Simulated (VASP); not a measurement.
# LiMg8 (Li/Mg(0001)) in VASP: relaxation of the atoms with PBE

Aim: the relaxation of the atoms of LiMg8 (Li/Mg(0001)) with PBE.

All numbers are computed with VASP 6.6.1; they aren't measurements. Logs are shortened: lines on timing, memory, paths and dates and some standing lists are left out, and cuts for length are marked.

### Step 1. The cell of the first run

The cell holds a slab with vacuum, 18 atoms: a = 6.420 Å, b = 6.420 Å, c = 27.908 Å, α = 90.00°, β = 90.00°, γ = 60.00°.

### Step 2. Relaxation of the atoms, PBE

INCAR reads:

```
SYSTEM = LiMg8
PREC     = Accurate       ! precision mode
ENCUT    = 520            ! plane-wave cutoff, eV
EDIFF    = 1E-6           ! SCF threshold, eV
ISMEAR   = -1             ! smearing method
SIGMA    = 0.1            ! smearing width, eV
LREAL    = Auto         
LASPH    = .TRUE.         ! aspherical terms in the spheres
NELM     = 80             ! most SCF steps
ALGO     = Normal         ! electronic algorithm
ISIF     = 2              ! what is computed and relaxed
LWAVE    = .FALSE.        ! write WAVECAR
LCHARG   = .FALSE.        ! write CHGCAR
LDIPOL   = .TRUE.       
IDIPOL   = 3            
DIPOL    = 0.5 0.5 0.487
GGA      = PE             ! functional
IBRION   = 2              ! ionic algorithm
NSW      = 80             ! ionic steps
EDIFFG   = -0.02          ! ionic threshold
KPAR     = 4
```

KPOINTS reads:

```
Automatic mesh
0
G
  6 6 1
  0 0 0
```

POSCAR reads:

```
LiMg8
1.0
    6.4199999999      0.0000000000      0.0000000000
    3.2100000000      5.5598830922      0.0000000000
    0.0000000000      0.0000000000     27.9078774543
Mg Li
16 2
Selective dynamics
Direct
    0.3333333333      0.3333333333      0.3224895915  F F F
    0.0000000000      0.0000000000      0.4158868770  F F F
    0.3333333333      0.3333333333      0.5094668163  T T T
    0.0000000000      0.0000000000      0.6037093582  T T T
    0.3333333333      0.8333333333      0.3224895915  F F F
    0.0000000000      0.5000000000      0.4158868770  F F F
    0.3333333333      0.8333333333      0.5094668163  T T T
    0.0000000000      0.5000000000      0.6037093582  T T T
    0.8333333333      0.3333333333      0.3224895915  F F F
    0.5000000000      0.0000000000      0.4158868770  F F F
    0.8333333333      0.3333333333      0.5094668163  T T T
    0.5000000000      0.0000000000      0.6037093582  T T T
    0.8333333333      0.8333333333      0.3224895915  F F F
    0.5000000000      0.5000000000      0.4158868770  F F F
    0.8333333333      0.8333333333      0.5094668163  T T T
    0.5000000000      0.5000000000      0.6037093582  T T T
    0.1666666667      0.1666666667      0.6775104085  T T T
    0.6666666667      0.1666666667      0.6775104085  T T T
```

Potentials or basis: VASP PAW PBE potentials, release 64 (Mg, Li_sv).

Launch:

```sh
$ cat potpaw_PBE.64/Mg/POTCAR potpaw_PBE.64/Li_sv/POTCAR > POTCAR
$ mpirun -np 4 vasp_std > vasp.out
```

OUTCAR:

```text
SYSTEM = LiMg8
   PREC = Accurate
   ENCUT = 520
   EDIFF = 1E-6
   ISMEAR = -1
   LREAL = Auto
   LASPH = .TRUE.
   NELM = 80
   ISIF = 2
   GGA = PE
   IBRION = 2
   NSW = 80
   EDIFFG = -0.02

 ion  position               nearest neighbor table
   1  0.333  0.333  0.322-   6 3.20  10 3.20  14 3.20  13 3.21  13 3.21   9 3.21   9 3.21   5 3.21
                             5 3.21
   2  0.000  0.000  0.416-   5 3.20   9 3.20  13 3.20   7 3.20  11 3.20  15 3.20  14 3.21  14 3.21
                            10 3.21  10 3.21   6 3.21   6 3.21
   3  0.333  0.333  0.509-   6 3.20  10 3.20  14 3.20  15 3.21  15 3.21  11 3.21  11 3.21   7 3.21
                             7 3.21   8 3.22  12 3.22  16 3.22
   4  0.000  0.000  0.604-  18 2.77  17 2.77  16 3.21  16 3.21  12 3.21  12 3.21   8 3.21   8 3.21
                             7 3.22  11 3.22  15 3.22
   5  0.333  0.833  0.322-   2 3.20  14 3.20  10 3.20   9 3.21   9 3.21  13 3.21  13 3.21   1 3.21
                             1 3.21
   6  0.000  0.500  0.416-   1 3.20  13 3.20   9 3.20   3 3.20  15 3.20  11 3.20  10 3.21  10 3.21
                            14 3.21  14 3.21   2 3.21   2 3.21
   7  0.333  0.833  0.509-   2 3.20  14 3.20  10 3.20  11 3.21  11 3.21  15 3.21  15 3.21   3 3.21
                             3 3.21   4 3.22  16 3.22  12 3.22
   8  0.000  0.500  0.604-  17 2.77  12 3.21  12 3.21  16 3.21  16 3.21   4 3.21   4 3.21   3 3.22
                            15 3.22  11 3.22
   9  0.833  0.333  0.322-  14 3.20   2 3.20   6 3.20   5 3.21   5 3.21   1 3.21   1 3.21  13 3.21
                            13 3.21
  10  0.500  0.000  0.416-  13 3.20   1 3.20   5 3.20  15 3.20   3 3.20   7 3.20   6 3.21   6 3.21
                             2 3.21   2 3.21  14 3.21  14 3.21
  11  0.833  0.333  0.509-  14 3.20   2 3.20   6 3.20   7 3.21   7 3.21   3 3.21   3 3.21  15 3.21
                            15 3.21  16 3.22   4 3.22   8 3.22
  12  0.500  0.000  0.604-  17 2.77  18 2.77   8 3.21   8 3.21   4 3.21   4 3.21  16 3.21  16 3.21
                            15 3.22   3 3.22   7 3.22
  13  0.833  0.833  0.322-  10 3.20   6 3.20   2 3.20   1 3.21   1 3.21   5 3.21   5 3.21   9 3.21
                             9 3.21
  14  0.500  0.500  0.416-   9 3.20   5 3.20   1 3.20  11 3.20   7 3.20   3 3.20   2 3.21   2 3.21
                             6 3.21   6 3.21  10 3.21  10 3.21
  15  0.833  0.833  0.509-  10 3.20   6 3.20   2 3.20   3 3.21   3 3.21   7 3.21   7 3.21  11 3.21
                            11 3.21  12 3.22   8 3.22   4 3.22
  16  0.500  0.500  0.604-  18 2.77   4 3.21   4 3.21   8 3.21   8 3.21  12 3.21  12 3.21  11 3.22
                             7 3.22   3 3.22
  17  0.167  0.167  0.678-  12 2.77   8 2.77   4 2.77
  18  0.667  0.167  0.678-   4 2.77  16 2.77  12 2.77

  LATTYP: Found a hexagonal cell.
 ALAT       =     6.4199999999
 C/A-ratio  =     4.3470214104

  Lattice vectors:

 A1 = (  -3.2100000000,  -5.5598830922,   0.0000000000)
 A2 = (   6.4199999999,   0.0000000000,   0.0000000000)
 A3 = (   0.0000000000,   0.0000000000,  27.9078774543)

Analysis of symmetry for initial positions (statically):
=====================================================================
 Subroutine PRICEL returns following result:

  LATTYP: Found a simple orthorhombic cell.
 ALAT       =     3.2099999999
 B/A-ratio  =     1.7320508076
 C/A-ratio  =     8.6940428208
[... 12 lines left out ...]
 Subroutine GETGRP returns: Found  2 space group operations
 (whereof  2 operations were pure point group operations)
 out of a pool of 24 trial point group operations.

The static configuration has the point symmetry C_1h.

Analysis of symmetry for dynamics (positions and initial velocities):
=====================================================================
 Subroutine PRICEL returns following result:

  LATTYP: Found a simple orthorhombic cell.
 ALAT       =     3.2099999999
 B/A-ratio  =     1.7320508076
 C/A-ratio  =     8.6940428208
[... 12 lines left out ...]
 Subroutine GETGRP returns: Found  2 space group operations
 (whereof  2 operations were pure point group operations)
 out of a pool of 24 trial point group operations.

The dynamic configuration has the point symmetry C_1h.

Analysis of constrained symmetry for selective dynamics:
=====================================================================
 Subroutine PRICEL returns following result:

  LATTYP: Found a simple orthorhombic cell.
 ALAT       =     3.2099999999
 B/A-ratio  =     1.7320508076
 C/A-ratio  =     8.6940428208
[... 12 lines left out ...]
 Subroutine GETGRP returns: Found  2 space group operations
 (whereof  2 operations were pure point group operations)
 out of a pool of 24 trial point group operations.

The constrained configuration has the point symmetry C_1h.
[... 84 lines left out ...]
   number of dos      NEDOS =    301   number of ions     NIONS =     18
   total plane-waves  NPLWV = 483840
   dimension x,y,z NGX =    48 NGY =   48 NGZ =  210
   dimension x,y,z NGXF=    96 NGYF=   96 NGZF=  420
   ions per type =              16   2
   NGX,Y,Z   is equivalent  to a cutoff of  12.43, 12.43, 12.51 a.u.
   NGXF,Y,Z  is equivalent  to a cutoff of  24.86, 24.86, 25.02 a.u.
 SYSTEM =  LiMg8
   PREC   = accura    normal or accurate (medium, high low for compatibility)
   ISTART =      0    job   : 0-new  1-cont  2-samecut
   ICHARG =      2    charge: 1-file 2-atom 10-const
   ISPIN  =      1    spin polarized calculation?
   LNONCOLLINEAR =      F non collinear calculations
   LSORBIT =      F    spin-orbit coupling
   LASPH  =      T    aspherical Exc in radial PAW
   ENCUT  =  520.0 eV  38.22 Ry    6.18 a.u.  11.94 11.94 51.89*2*pi/ulx,y,z
   NELM   =     80;   NELMIN=  2; NELMDL= -5     # of ELM steps
   EDIFF  = 0.1E-05   stopping-criterion for ELM
   LREAL  =      T    real-space projection
   EDIFFG = -.2E-01   stopping-criterion for IOM
   NSW    =     80    number of steps for IOM
   IBRION =      2    ionic relax: 0-MD 1-quasi-New 2-CG
   NFREE  =      1    steps in history (QN), initial steepest desc. (CG)
   ISIF   =      2    stress and relaxation
   ISYM   =      2    0-nonsym 1-usesym 2-fastsym
   POTIM  = 0.5000    time-step for ionic-motion
   TEBEG  =    0.0;   TEEND  =   0.0 temperature during run
   PSTRESS=    0.0 pullay stress
   NELECT =      38.0000    total number of electrons
   NUPDOWN=      -1.0000    fix difference up-down
   EMIN   =  10.00;   EMAX   =-10.00  energy-range for DOS
   EFERMI =   0.00;   METHOD = LEGACY
   ISMEAR =    -1;   SIGMA  =   0.10  broadening in eV -4-tet -1-fermi 0-gaus
   EFERMI_NEDOS =   21; number of points for ismear=-14 and -15
   IALGO  =     38    algorithm
   IMIX   =      4    mixing-type and parameters
     AMIX     =   0.40;   BMIX     =  1.00
     AMIX_MAG =   1.60;   BMIX_MAG =  1.00
  volume/ion in A,a.u.               =      55.34       373.47
  Fermi-wavevector in a.u.,A,eV,Ry     =   0.551095  1.041419  4.132174  0.303706
  Thomas-Fermi vector in A             =   1.582950
   LORBIT       =      0    0 simple, 1 ext, 2 COOP (PROOUT), +10 PAW based schemes
   GGA     = PE    functional components
   LHFCALC =     F    Hartree Fock is set to
   AEXX    =    0.0000 exact exchange contribution
   IVDW    =     0    specifies the selected vdW correction
   LEPSILON=     F    determine dielectric tensor
   LRPA    =     F    only Hartree local field effects (RPA)
 conjugate gradient relaxation of ions
 non-spin polarized calculation
  energy-cutoff  :      520.00
  volume of cell :      996.16
 maximum number of plane-waves:     26867
   NGX = 23   NGY = 23   NGZ =103

 dipolmoment           0.000000      0.000000      0.284034 electrons x Angstroem

--------------------------------------- Ionic step        1  -------------------------------------------

 number of electron      38.0000020 magnetization

 Free energy of the ion-electron system (eV)
  ---------------------------------------------------
  ext. energy  EPLUGINS =         0.00000000
  ---------------------------------------------------
  free energy    TOTEN  =       -25.05839139 eV

  energy without entropy =      -24.75451279  energy(sigma->0) =      -24.90645209

------------------------ aborting loop because EDIFF is reached ----------------------------------------

  FORCE on cell =-STRESS in cart. coord.  units (eV):
  Direction    XX          YY          ZZ          XY          YZ          ZX
  --------------------------------------------------------------------------------------
  -------------------------------------------------------------------------------------
  Total       -2.8274097     -3.3055240      0.4768591     -0.0000000     -0.2999936     -0.0000000
  in kB       -4.5474909     -5.3164705      0.7669607     -0.0000000     -0.4824975     -0.0000000
  external PRESSURE =      -3.0323335 kB  Pullay stress =       0.0000000 kB
[... 137 lines left out ...]
  FREE ENERGIE OF THE ION-ELECTRON SYSTEM (eV)
  ---------------------------------------------------
  free  energy   TOTEN  =       -25.1700863291 eV

  energy  without entropy=      -24.8633091669  energy(sigma->0) =      -25.01669775

[... ionic steps 4 to 39 ...]

--------------------------------------- Ionic step       40  -------------------------------------------

 number of electron      37.9999988 magnetization

------------------------ aborting loop because EDIFF is reached ----------------------------------------
[... 99 lines left out ...]
--------------------------------------- Ionic step       42  -------------------------------------------

 number of electron      38.0000001 magnetization

 dipolmoment           0.000000      0.000000     -0.220317 electrons x Angstroem

 Free energy of the ion-electron system (eV)
  ---------------------------------------------------
  ext. energy  EPLUGINS =         0.00000000
  ---------------------------------------------------
  free energy    TOTEN  =       -25.25446937 eV

  energy without entropy =      -24.94560670  energy(sigma->0) =      -25.10003803

 E-fermi :  -0.7896     XC(G=0):  -4.1306

 val. band max:       -0.8040453609   @ k =   0.5000   0.1667   0.0000
 cond. band min:      -0.7733652103   @ k =   0.3333   0.0000   0.0000
 fundamental gap:      0.0306801506
 Fermi energy:        -0.7896336592

 k-point     1 :       0.0000    0.0000    0.0000
  band No.  band energies     occupation
      1     -48.4454      2.00000
      2     -48.4421      2.00000
      3      -7.3953      2.00000
      4      -6.6281      2.00000
      5      -5.4355      2.00000
      6      -3.8254      2.00000
[... 405 lines left out ...]
     28       1.0601      0.00000
     29       1.2687      0.00000

------------------------ aborting loop because EDIFF is reached ----------------------------------------

 vacuum level on the upper side and lower side of the slab       (xc-potential included)        -0.646         0.467

  FORCE on cell =-STRESS in cart. coord.  units (eV):
  Direction    XX          YY          ZZ          XY          YZ          ZX
  --------------------------------------------------------------------------------------
  -------------------------------------------------------------------------------------
  Total       -2.6698231     -5.1633013     -0.2686538     -0.0000000      0.0113856      0.0000000
  in kB       -4.2940349     -8.3044440     -0.4320918     -0.0000000      0.0183121      0.0000000
  external PRESSURE =      -4.3435236 kB  Pullay stress =       0.0000000 kB
[... 33 lines left out ...]
  FREE ENERGIE OF THE ION-ELECTRON SYSTEM (eV)
  ---------------------------------------------------
  free  energy   TOTEN  =       -25.2544693657 eV

  energy  without entropy=      -24.9456067035  energy(sigma->0) =      -25.10003803

 reached required accuracy - stopping structural energy minimisation

 vacuum level on the upper side and lower side of the slab         1.678         2.810
```

It took 78 min on 4 MPI ranks of Intel Xeon Platinum 8559C (Emerald Rapids), shared host; peak memory 1.2 GiB.

Results:

| Item | Value |
| --- | --- |
| Free energy | -25.2545 eV |
| Energy gained by relaxing | 10.9 meV/atom |
| Ionic steps | 42 |
| Band gap on the k mesh | zero (band 19 reaches -0.49 eV, above the bottom of band 20 at -1.05 eV) |

The path:
```csv
step,energy change (eV),largest force on free atoms (eV/Å),pressure (GPa)
1,0.0000,0.4703,-0.30
3,-0.1117,0.1460,-0.36
5,-0.1226,0.1020,-0.37
7,-0.1241,0.1438,-0.39
9,-0.1388,0.0596,-0.39
11,-0.1387,0.1070,-0.40
13,-0.1446,0.0620,-0.39
15,-0.1571,0.0620,-0.39
17,-0.1589,0.1171,-0.39
19,-0.1684,0.0707,-0.40
21,-0.1731,0.0670,-0.40
23,-0.1757,0.0579,-0.41
25,-0.1793,0.0342,-0.41
27,-0.1801,0.0964,-0.42
29,-0.1825,0.0440,-0.42
31,-0.1846,0.0807,-0.42
33,-0.1862,0.0552,-0.42
35,-0.1893,0.0536,-0.43
37,-0.1917,0.0452,-0.43
39,-0.1934,0.0484,-0.44
41,-0.1955,0.0253,-0.44
42,-0.1961,0.0167,-0.43
```

Final structure:
```
Mg Li
1.0
     6.42000    0.00000    0.00000
     3.21000    5.55988    0.00000
     0.00000    0.00000   27.90788
Mg Li
16 2
Cartesian
  3.2100 1.8533 9.0000
  0.0000 0.0000 11.6065
  3.2100 1.8737 14.2206
  3.2100 5.4930 16.6114
  4.8150 4.6332 9.0000
  1.6050 2.7799 11.6065
  4.8150 4.6105 14.1450
  1.6050 2.7285 17.0047
  6.4200 1.8533 9.0000
  3.2100 0.0000 11.6065
  6.4200 1.8737 14.2206
  6.4200 5.4930 16.6114
  8.0250 4.6332 9.0000
  4.8150 2.7799 11.6065
  8.0250 4.6105 14.1450
  4.8150 2.7285 17.0047
  4.8150 5.4652 18.9862
  8.0250 5.4652 18.9862
```

Caveat: the cutoff is under 1.25 times the usual one of these potentials, so pressure, stress and relaxed cells hold a basis-set (Pulay) error.
